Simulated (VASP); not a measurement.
VASP runs on CdI2 (1T layered) share one base input (PBE GGA, plane waves, VASP's PBE PAW potentials (set 64)) and change the settings named in each case.

File POSCAR:
```
CdI2
4.32480
  0.5000000000  -0.8660254809   0.0000000000
  0.5000000000   0.8660254809   0.0000000000
  0.0000000000   0.0000000000   1.6179245283
Cd I
1 2
Cartesian
  0.0000000000   0.0000000000   0.0000000000
  0.5000000000   0.2886757377   0.4028632075
  0.5000000000  -0.2886757377   1.2150613208
```

### KPOINTS
```
Automatic mesh
0
Gamma
5 5 3
0 0 0
```

**INCAR**
```
SYSTEM=CdI2
PREC=Accurate; ENCUT=400; LREAL=F
LASPH=T
EDIFF=1E-6; NELM=100; ALGO=Normal
LMAXMIX=4
ISMEAR=0; SIGMA=0.05
GGA=PE
ISIF=2
LWAVE=F; LCHARG=F
```

POTCAR, in this order: Cd I (PBE.64 set). Program: vasp_std.

```json
[
 {"change": "base run", "pressure (GPa)": "-0.11", "electronic steps": "12"},
 {"change": "EDIFF = 1E-2", "pressure (GPa)": "…", "electronic steps": "8"},
 {"change": "EDIFF = 1E-3", "pressure (GPa)": "-0.04", "electronic steps": "9"},
 {"change": "EDIFF = 1E-4", "pressure (GPa)": "-0.09", "electronic steps": "10"},
 {"change": "EDIFF = 1E-5", "pressure (GPa)": "-0.11", "electronic steps": "12"},
 {"change": "EDIFF = 1E-8", "pressure (GPa)": "-0.10", "electronic steps": "15"}
]
```

### Question
Some entries are withheld; supply them.

### Answer

- EDIFF = 1E-2, pressure (GPa): -1.15

Unless said otherwise, spin-orbit coupling is left out, though it shifts the bands of the heavy elements here.

Left out are runs that ran out of time, are held back, or changed the cell or the kind of run, fixed moments of cells without a moment, rows past the twelfth, gaps on odd meshes, pressures of charged cells and columns that move by less than the noise.

The compound is CdI2 in the 1T layered structure. The cell was not relaxed at this level.
